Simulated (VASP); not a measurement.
Mg2Si (relaxed from the cotunnite structure, space group Pnma): computed properties

These are r2SCAN meta-GGA, VASP's PBE PAW potentials (set 64) (plane waves; VASP) values and carry that method's errors.

- space group: Pnma (62)
- cell: a = 6.9927 Å, b = 4.1800 Å, c = 7.9760 Å, α = 90.00°, β = 90.00°, γ = 90.00°
- volume per atom: 19.43 Å³/atom
- band gap (over mesh and band path): none (metal, semimetal or under 0.01 eV)
- density: 2.19 g/cm³

```
Mg2Si
1.0
    6.99273     0.00000     0.00000
    0.00000     4.18004     0.00000
    0.00000     0.00000     7.97604
Si Mg
4 8
Cartesian
  5.26874   1.04501   4.98389
  1.77237   1.04501   6.98017
  1.72400   3.13503   2.99215
  5.22037   3.13503   0.99587
  4.47437   1.04501   7.48890
  0.97801   1.04501   4.47516
  2.51836   3.13503   0.48714
  6.01473   3.13503   3.50088
  3.72275   1.04501   2.66852
  0.22638   1.04501   1.31950
  3.26999   3.13503   5.30752
  6.76636   3.13503   6.65654
```

The structure was generated: Mg2Si was put into the cotunnite type (Pnma), which need not be its known phase. It was relaxed first, which changed the volume by -23 %. Symmetry was kept, so distortions that lower it aren't found.
